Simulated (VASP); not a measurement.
These are PBE GGA, VASP's PBE PAW potentials (set 64) (plane waves; VASP) values and carry that method's errors.

A VASP calculation is set up with these files.

**KPOINTS**
```
Automatic mesh
0
Gamma
1 1 1
0 0 0
```

File POSCAR:
```
Cu24Zn12Ge12S48
1
   -5.3431077066     5.3431077066    10.7439559354
    5.3431077066    -5.3431077066    10.7439559354
    8.0146615599     8.0146615599   -16.1159339031
Zn Cu Ge S
12 24 12 48
Direct
  0.0000000000   0.0000000000   0.0000000000
  1.0000000000   0.0000000000   0.3333330000
  1.0000000000   0.0000000000   0.6666670000
  0.0000000000   0.5000000000   0.0000000000
  1.0000000000   0.5000000000   0.3333330000
  1.0000000000   0.5000000000   0.6666670000
  0.5000000000   0.0000000000   0.0000000000
  0.5000000000   0.0000000000   0.3333330000
  0.5000000000   0.0000000000   0.6666670000
  0.5000000000   0.5000000000   0.0000000000
  0.5000000000   0.5000000000   0.3333330000
  0.5000000000   0.5000000000   0.6666670000
  0.1250000000   0.3750000000   0.1666670000
  0.3750000000   0.1250000000   0.1666670000
  0.1250000000   0.3750000000   0.5000000000
  0.3750000000   0.1250000000   0.5000000000
  0.1250000000   0.3750000000   0.8333330000
  0.3750000000   0.1250000000   0.8333330000
  0.1250000000   0.8750000000   0.1666670000
  0.3750000000   0.6250000000   0.1666670000
  0.1250000000   0.8750000000   0.5000000000
  0.3750000000   0.6250000000   0.5000000000
  0.1250000000   0.8750000000   0.8333330000
  0.3750000000   0.6250000000   0.8333330000
  0.6250000000   0.3750000000   0.1666670000
  0.8750000000   0.1250000000   0.1666670000
  0.6250000000   0.3750000000   0.5000000000
  0.8750000000   0.1250000000   0.5000000000
  0.6250000000   0.3750000000   0.8333330000
  0.8750000000   0.1250000000   0.8333330000
  0.6250000000   0.8750000000   0.1666670000
  0.8750000000   0.6250000000   0.1666670000
  0.6250000000   0.8750000000   0.5000000000
  0.8750000000   0.6250000000   0.5000000000
  0.6250000000   0.8750000000   0.8333330000
  0.8750000000   0.6250000000   0.8333330000
  0.2500000000   0.2500000000   0.0000000000
  0.2500000000   0.2500000000   0.3333330000
  0.2500000000   0.2500000000   0.6666670000
  0.2500000000   0.7500000000   0.0000000000
  0.2500000000   0.7500000000   0.3333330000
  0.2500000000   0.7500000000   0.6666670000
  0.7500000000   0.2500000000   0.0000000000
  0.7500000000   0.2500000000   0.3333330000
  0.7500000000   0.2500000000   0.6666670000
  0.7500000000   0.7500000000   0.0000000000
  0.7500000000   0.7500000000   0.3333330000
  0.7500000000   0.7500000000   0.6666670000
  0.4350600000   0.4350600000   0.1618470000
  0.0649400000   0.3077100000   0.0000000000
  0.1922900000   0.1922900000   0.1714870000
  0.3077100000   0.0649400000   0.0000000000
  0.4350600000   0.4350600000   0.4951800000
  0.0649400000   0.3077100000   0.3333330000
  0.1922900000   0.1922900000   0.5048200000
  0.3077100000   0.0649400000   0.3333330000
  0.4350600000   0.4350600000   0.8285130000
  0.0649400000   0.3077100000   0.6666670000
  0.1922900000   0.1922900000   0.8381530000
  0.3077100000   0.0649400000   0.6666670000
  0.4350600000   0.9350600000   0.1618470000
  0.0649400000   0.8077100000   0.0000000000
  0.1922900000   0.6922900000   0.1714870000
  0.3077100000   0.5649400000   0.0000000000
  0.4350600000   0.9350600000   0.4951800000
  0.0649400000   0.8077100000   0.3333330000
  0.1922900000   0.6922900000   0.5048200000
  0.3077100000   0.5649400000   0.3333330000
  0.4350600000   0.9350600000   0.8285130000
  0.0649400000   0.8077100000   0.6666670000
  0.1922900000   0.6922900000   0.8381530000
  0.3077100000   0.5649400000   0.6666670000
  0.9350600000   0.4350600000   0.1618470000
  0.5649400000   0.3077100000   0.0000000000
  0.6922900000   0.1922900000   0.1714870000
  0.8077100000   0.0649400000   0.0000000000
  0.9350600000   0.4350600000   0.4951800000
  0.5649400000   0.3077100000   0.3333330000
  0.6922900000   0.1922900000   0.5048200000
  0.8077100000   0.0649400000   0.3333330000
  0.9350600000   0.4350600000   0.8285130000
  0.5649400000   0.3077100000   0.6666670000
  0.6922900000   0.1922900000   0.8381530000
  0.8077100000   0.0649400000   0.6666670000
  0.9350600000   0.9350600000   0.1618470000
  0.5649400000   0.8077100000   0.0000000000
  0.6922900000   0.6922900000   0.1714870000
  0.8077100000   0.5649400000   0.0000000000
  0.9350600000   0.9350600000   0.4951800000
  0.5649400000   0.8077100000   0.3333330000
  0.6922900000   0.6922900000   0.5048200000
  0.8077100000   0.5649400000   0.3333330000
  0.9350600000   0.9350600000   0.8285130000
  0.5649400000   0.8077100000   0.6666670000
  0.6922900000   0.6922900000   0.8381530000
  0.8077100000   0.5649400000   0.6666670000
```

INCAR:
```
SYSTEM = Cu24Zn12Ge12S48
PREC = Normal
ENCUT = 400
EDIFF = 1E-5
NELM = 100
ALGO = Fast
LREAL = Auto
LASPH = .TRUE.
ISMEAR = 0
SIGMA = 0.05
GGA = PE
LMAXMIX = 4
LWAVE = .TRUE.
LCHARG = .FALSE.
NELMIN = 4
SYMPREC = 1E-4
IBRION = 2
ISIF = 2
NSW = 20
EDIFFG = -0.03
```

POTCAR, in this order: Zn Cu Ge S (PBE.64 set). Program: vasp_gam.

Output of the run:

### OSZICAR
```
       N       E                     dE             d eps       ncg     rms          rms(c)
DAV:   1     0.102532978329E+05    0.10253E+05   -0.27192E+05   892   0.180E+03
DAV:   2     0.226057015352E+04   -0.79927E+04   -0.77188E+04   892   0.522E+02
DAV:   3     0.183783753388E+02   -0.22422E+04   -0.20516E+04   972   0.259E+02
DAV:   4    -0.398661026651E+03   -0.41704E+03   -0.40454E+03  1360   0.117E+02
DAV:   5    -0.425717596116E+03   -0.27057E+02   -0.26492E+02  1384   0.371E+01    0.652E+01
RMM:   6    -0.422514821822E+03    0.32028E+01   -0.45205E+02   900   0.663E+01    0.411E+01
RMM:   7    -0.395410419861E+03    0.27104E+02   -0.17126E+02   987   0.415E+01    0.224E+01
RMM:   8    -0.398122189658E+03   -0.27118E+01   -0.29869E+01  1064   0.108E+01    0.116E+01
RMM:   9    -0.396784633290E+03    0.13376E+01   -0.12154E+01  1008   0.981E+00    0.401E+00
RMM:  10    -0.396785179599E+03   -0.54631E-03   -0.47306E+00  1131   0.362E+00    0.216E+00
RMM:  11    -0.396801557721E+03   -0.16378E-01   -0.66420E-01  1103   0.103E+00    0.111E+00
RMM:  12    -0.396810095412E+03   -0.85377E-02   -0.12020E-01  1213   0.476E-01    0.679E-01
RMM:  13    -0.396807231194E+03    0.28642E-02   -0.37330E-02   966   0.533E-01    0.244E-01
RMM:  14    -0.396808681972E+03   -0.14508E-02   -0.18308E-02  1117   0.193E-01    0.884E-02
RMM:  15    -0.396808974650E+03   -0.29268E-03   -0.37551E-03  1248   0.688E-02    0.683E-02
RMM:  16    -0.396808993811E+03   -0.19160E-04   -0.84350E-04  1069   0.377E-02    0.529E-02
RMM:  17    -0.396808997400E+03   -0.35898E-05   -0.40203E-04  1074   0.248E-02    0.283E-02
RMM:  18    -0.396808990842E+03    0.65582E-05   -0.12369E-04   800   0.226E-02    0.119E-02
RMM:  19    -0.396809006166E+03   -0.15323E-04   -0.95487E-05   810   0.111E-02    0.174E-02
RMM:  20    -0.396808996970E+03    0.91960E-05   -0.34975E-05   625   0.105E-02
   1 F= -.39680900E+03 E0= -.39680899E+03  d E =-.396809E+03
       N       E                     dE             d eps       ncg     rms          rms(c)
DAV:   1    -0.396809800009E+03   -0.79384E-03   -0.53240E-01   980   0.983E-01    0.365E-01
RMM:   2    -0.396812692669E+03   -0.28927E-02   -0.31850E-02  1077   0.434E-01    0.764E-02
RMM:   3    -0.396813811488E+03   -0.11188E-02   -0.11649E-02  1214   0.165E-01    0.105E-01
RMM:   4    -0.396813842971E+03   -0.31483E-04   -0.13175E-03  1112   0.608E-02    0.100E-01
RMM:   5    -0.396813892318E+03   -0.49347E-04   -0.25431E-04   935   0.238E-02    0.113E-01
RMM:   6    -0.396813797530E+03    0.94788E-04   -0.47638E-05   681   0.164E-02    0.820E-02
RMM:   7    -0.396813688739E+03    0.10879E-03   -0.35389E-04   924   0.212E-02    0.291E-02
RMM:   8    -0.396813692947E+03   -0.42084E-05   -0.75088E-05   738   0.217E-02
   2 F= -.39681369E+03 E0= -.39681369E+03  d E =-.469598E-02
       N       E                     dE             d eps       ncg     rms          rms(c)
DAV:   1    -0.396812464366E+03    0.12244E-02   -0.25593E-01  1000   0.683E-01    0.254E-01
RMM:   2    -0.396813837667E+03   -0.13733E-02   -0.15177E-02  1074   0.300E-01    0.614E-02
RMM:   3    -0.396814370310E+03   -0.53264E-03   -0.54729E-03  1186   0.109E-01    0.712E-02
RMM:   4    -0.396814400892E+03   -0.30581E-04   -0.69128E-04  1054   0.424E-02    0.711E-02
RMM:   5    -0.396814420162E+03   -0.19271E-04   -0.10502E-04   809   0.196E-02    0.780E-02
RMM:   6    -0.396814383406E+03    0.36756E-04   -0.18783E-05   528   0.123E-02    0.627E-02
RMM:   7    -0.396814326364E+03    0.57042E-04   -0.12384E-04   789   0.141E-02    0.310E-02
RMM:   8    -0.396814324198E+03    0.21664E-05   -0.48248E-05   696   0.149E-02
   3 F= -.39681432E+03 E0= -.39681432E+03  d E =-.532723E-02
       N       E                     dE             d eps       ncg     rms          rms(c)
DAV:   1    -0.396814847021E+03   -0.52066E-03   -0.26084E-01   952   0.757E-01    0.184E-01
RMM:   2    -0.396815390986E+03   -0.54396E-03   -0.65581E-03  1101   0.194E-01    0.517E-02
RMM:   3    -0.396815548184E+03   -0.15720E-03   -0.17317E-03  1173   0.705E-02    0.433E-02
RMM:   4    -0.396815542243E+03    0.59416E-05   -0.17019E-04   874   0.310E-02    0.327E-02
RMM:   5    -0.396815530922E+03    0.11321E-04   -0.59315E-05   746   0.176E-02    0.127E-02
RMM:   6    -0.396815533908E+03   -0.29854E-05   -0.35357E-05   614   0.105E-02
   4 F= -.39681553E+03 E0= -.39681553E+03  d E =-.120971E-02
```

OUTCAR:
```
------------------------ aborting loop because EDIFF is reached ----------------------------------------
  FORCE on cell =-STRESS in cart. coord.  units (eV):
  Direction    XX          YY          ZZ          XY          YZ          ZX
  --------------------------------------------------------------------------------------
  Total       -0.3820814     -0.3820814     -3.7965877     -1.7000391     -1.8034460     -1.8034465
  in kB       -0.3326313     -0.3326313     -3.3052225     -1.4800151     -1.5700388     -1.5700393
  external PRESSURE =      -1.3234951 kB  Pullay stress =       0.0000000 kB
  volume of cell :     1840.36
      direct lattice vectors                 reciprocal lattice vectors
    -5.343107707  5.343107707 10.743955935    -0.000000000  0.093578499  0.046537793
     5.343107707 -5.343107707 10.743955935     0.093578499 -0.000000000  0.046537793
     8.014661560  8.014661560-16.115933903     0.062385666  0.062385666  0.000000000
  FREE ENERGIE OF THE ION-ELECTRON SYSTEM (eV)
  ---------------------------------------------------
  free  energy   TOTEN  =      -396.8155339075 eV

  energy  without entropy=     -396.8155232678  energy(sigma->0) =     -396.81552859

 reached required accuracy - stopping structural energy minimisation
```
(Selected blocks of OUTCAR.)

CONTCAR:
```
Cu24Zn12Ge12S48
   1.00000000000000
    -5.3431077065999997    5.3431077065999997   10.7439559354000007
     5.3431077065999997   -5.3431077065999997   10.7439559354000007
     8.0146615599000004    8.0146615599000004  -16.1159339031000002
  Zn              Cu              Ge              S
    12    24    12    48
Direct
     0.0000345324445492    0.0000345324445492    0.0000721981545999
     0.0000345324445492    0.0000345324445492    0.3334051981546031
     0.0000345324445492    0.0000345324445492    0.6667391981545966
     0.0000345324445492    0.5000345324445492    0.0000721981545999
     0.0000345324445492    0.5000345324445492    0.3334051981546031
     0.0000345324445492    0.5000345324445492    0.6667391981545966
     0.5000345324445492    0.0000345324445492    0.0000721981545999
     0.5000345324445492    0.0000345324445492    0.3334051981546031
     0.5000345324445492    0.0000345324445492    0.6667391981545966
     0.5000345324445492    0.5000345324445492    0.0000721981545999
     0.5000345324445492    0.5000345324445492    0.3334051981546031
     0.5000345324445492    0.5000345324445492    0.6667391981545966
     0.1248191718279385    0.3746728408755884    0.1664850432260349
     0.3746728408755884    0.1248191718279385    0.1664850432260349
     0.1248191718279385    0.3746728408755884    0.4998180432260381
     0.3746728408755884    0.1248191718279385    0.4998180432260381
     0.1248191718279385    0.3746728408755884    0.8331510432260414
     0.3746728408755884    0.1248191718279385    0.8331510432260414
     0.1248191718279385    0.8746728408755884    0.1664850432260349
     0.3746728408755884    0.6248191718279384    0.1664850432260349
     0.1248191718279385    0.8746728408755884    0.4998180432260381
     0.3746728408755884    0.6248191718279384    0.4998180432260381
     0.1248191718279385    0.8746728408755884    0.8331510432260414
     0.3746728408755884    0.6248191718279384    0.8331510432260414
     0.6248191718279384    0.3746728408755884    0.1664850432260349
     0.8746728408755884    0.1248191718279385    0.1664850432260349
     0.6248191718279384    0.3746728408755884    0.4998180432260381
     0.8746728408755884    0.1248191718279385    0.4998180432260381
     0.6248191718279384    0.3746728408755884    0.8331510432260414
     0.8746728408755884    0.1248191718279385    0.8331510432260414
     0.6248191718279384    0.8746728408755884    0.1664850432260349
     0.8746728408755884    0.6248191718279384    0.1664850432260349
     0.6248191718279384    0.8746728408755884    0.4998180432260381
     0.8746728408755884    0.6248191718279384    0.4998180432260381
     0.6248191718279384    0.8746728408755884    0.8331510432260414
     0.8746728408755884    0.6248191718279384    0.8331510432260414
     0.2501390912281625    0.2501390912281625    0.0000946315003477
     0.2501390912281625    0.2501390912281625    0.3334276315003509
     0.2501390912281625    0.2501390912281625    0.6667616315003445
     0.2501390912281625    0.7501390912281625    0.0000946315003477
     0.2501390912281625    0.7501390912281625    0.3334276315003509
     0.2501390912281625    0.7501390912281625    0.6667616315003445
     0.7501390912281625    0.2501390912281625    0.0000946315003477
     0.7501390912281625    0.2501390912281625    0.3334276315003509
     0.7501390912281625    0.2501390912281625    0.6667616315003445
     0.7501390912281625    0.7501390912281625    0.0000946315003477
     0.7501390912281625    0.7501390912281625    0.3334276315003509
     0.7501390912281625    0.7501390912281625    0.6667616315003445
     0.4353668548813440    0.4353668548813440    0.1622499879784841
     0.0651126031867697    0.3077906375313726    0.0001812657390795
     0.1920642680242752    0.1920642680242752    0.1709185644363337
     0.3077906375313726    0.0651126031867697    0.0001812657390795
     0.4353668548813440    0.4353668548813440    0.4955829879784802
     0.0651126031867697    0.3077906375313726    0.3335142657390827
     0.1920642680242752    0.1920642680242752    0.5042515644363370
     0.3077906375313726    0.0651126031867697    0.3335142657390827
     0.4353668548813440    0.4353668548813440    0.8289159879784833
     0.0651126031867697    0.3077906375313726    0.6668482657390763
     0.1920642680242752    0.1920642680242752    0.8375845644363331
     0.3077906375313726    0.0651126031867697    0.6668482657390763
     0.4353668548813440    0.9353668548813441    0.1622499879784841
     0.0651126031867697    0.8077906375313726    0.0001812657390795
     0.1920642680242752    0.6920642680242752    0.1709185644363337
     0.3077906375313726    0.5651126031867696    0.0001812657390795
     0.4353668548813440    0.9353668548813441    0.4955829879784802
     0.0651126031867697    0.8077906375313726    0.3335142657390827
     0.1920642680242752    0.6920642680242752    0.5042515644363370
     0.3077906375313726    0.5651126031867696    0.3335142657390827
     0.4353668548813440    0.9353668548813441    0.8289159879784833
     0.0651126031867697    0.8077906375313726    0.6668482657390763
     0.1920642680242752    0.6920642680242752    0.8375845644363331
     0.3077906375313726    0.5651126031867696    0.6668482657390763
     0.9353668548813441    0.4353668548813440    0.1622499879784841
     0.5651126031867696    0.3077906375313726    0.0001812657390795
     0.6920642680242752    0.1920642680242752    0.1709185644363337
     0.8077906375313726    0.0651126031867697    0.0001812657390795
     0.9353668548813441    0.4353668548813440    0.4955829879784802
     0.5651126031867696    0.3077906375313726    0.3335142657390827
     0.6920642680242752    0.1920642680242752    0.5042515644363370
     0.8077906375313726    0.0651126031867697    0.3335142657390827
     0.9353668548813441    0.4353668548813440    0.8289159879784833
     0.5651126031867696    0.3077906375313726    0.6668482657390763
     0.6920642680242752    0.1920642680242752    0.8375845644363331
     0.8077906375313726    0.0651126031867697    0.6668482657390763
     0.9353668548813441    0.9353668548813441    0.1622499879784841
     0.5651126031867696    0.8077906375313726    0.0001812657390795
     0.6920642680242752    0.6920642680242752    0.1709185644363337
     0.8077906375313726    0.5651126031867696    0.0001812657390795
     0.9353668548813441    0.9353668548813441    0.4955829879784802
     0.5651126031867696    0.8077906375313726    0.3335142657390827
     0.6920642680242752    0.6920642680242752    0.5042515644363370
     0.8077906375313726    0.5651126031867696    0.3335142657390827
     0.9353668548813441    0.9353668548813441    0.8289159879784833
     0.5651126031867696    0.8077906375313726    0.6668482657390763
     0.6920642680242752    0.6920642680242752    0.8375845644363331
     0.8077906375313726    0.5651126031867696    0.6668482657390763
```

The supercell is sampled at Γ alone, which is coarse: total energies, pressure and levels can be off, energies of defects by several tenths of an eV.

The cell is a supercell, built from a database entry that may be metastable or hypothetical.
